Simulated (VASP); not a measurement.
Given:

```
CELL_PARAMETERS angstrom
      0.00000     3.28504     3.32973
      3.31276     0.00000     3.32973
      3.31276     3.28504     0.00000
ATOMIC_POSITIONS crystal
  Mg 0.25000 0.25000 0.25000
  Mg 0.75000 0.75000 0.75000
  Sn 0.98651 0.01349 0.01349
```

The numbers are results of PBE GGA, VASP's PBE PAW potentials (set 64) (plane waves; VASP 6.6.1), not measurements. Settings: 400 eV cut-off, 5×5×5 Γ-centred mesh, Gaussian smearing of 0.050 eV, potentials Mg Sn_d.

Unless said otherwise, spin-orbit coupling is left out, though it shifts the bands of the heavy elements here.

What does the run give for the energy per atom (σ→0), pressure, band gap (on the k-mesh) with the smallest direct gap where there is one?

The band gap (on the k-mesh) is none (metal, semimetal or under 0.01 eV) and the energy per atom (σ→0) comes out as -2.420 eV/atom. The pressure is 4.34 GPa.

Only differences to runs with the same potentials and settings are physical.

The compound is Mg2Sn in the antifluorite structure. The cell was not relaxed at this level, atoms are displaced from their ideal sites. The k-mesh is coarse (spacing up to 0.33 per Å, 2π included), so the numbers may not be converged in it.
